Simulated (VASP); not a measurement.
GeS2 (relaxed from the baddeleyite structure, space group P2_1/c): computed properties

All values below come from PBEsol GGA, VASP's PBE PAW potentials (set 64) (plane waves; VASP).

For GeS$_{2}$, the space group is P2_1/c (14) and the cell is a = 5.8717 Å, b = 6.4905 Å, c = 8.4878 Å, α = 90.00°, β = 90.19°, γ = 90.00°. The volume per atom is 26.96 Å³/atom and the band gap (over mesh and band path) comes out as 1.79 eV. The smallest direct gap (over mesh and band path) is 1.79 eV and the band-edge character comes out as direct, Γ to Γ. The density is 2.81 g/cm³.

```cif
data_Ge4S8
_chemical_formula_sum 'Ge4 S8'
_space_group_name_H-M_alt 'P 1'
_space_group_IT_number 1
_cell_length_a 5.87168
_cell_length_b 6.49047
_cell_length_c 8.48782
_cell_angle_alpha 90.000
_cell_angle_beta 90.190
_cell_angle_gamma 90.000
loop_
_space_group_symop_operation_xyz
  'x, y, z'
loop_
_atom_site_label
_atom_site_type_symbol
_atom_site_fract_x
_atom_site_fract_y
_atom_site_fract_z
_atom_site_occupancy
Ge1 Ge 0.24986 0.00066 0.00012 1
Ge2 Ge 0.75014 0.50066 0.49988 1
Ge3 Ge 0.75014 0.99934 0.99988 1
Ge4 Ge 0.24986 0.49934 0.50012 1
S1 S 0.99879 0.30877 0.36616 1
S2 S 0.00121 0.80877 0.13384 1
S3 S 0.00121 0.69123 0.63384 1
S4 S 0.99879 0.19123 0.86616 1
S5 S 0.49862 0.68798 0.36376 1
S6 S 0.50138 0.18798 0.13624 1
S7 S 0.50138 0.31202 0.63624 1
S8 S 0.49862 0.81202 0.86376 1
```

The structure was generated: GeS2 was put into the baddeleyite type (P2_1/c), which need not be its known phase. It was relaxed first, which changed the volume by +63 % and took it out of the baddeleyite type: each Ge now has four S neighbours, in chains of edge-sharing tetrahedra along a, instead of the seven of baddeleyite. The values above belong to this chain structure. Symmetry was kept, so distortions that lower it aren't found.
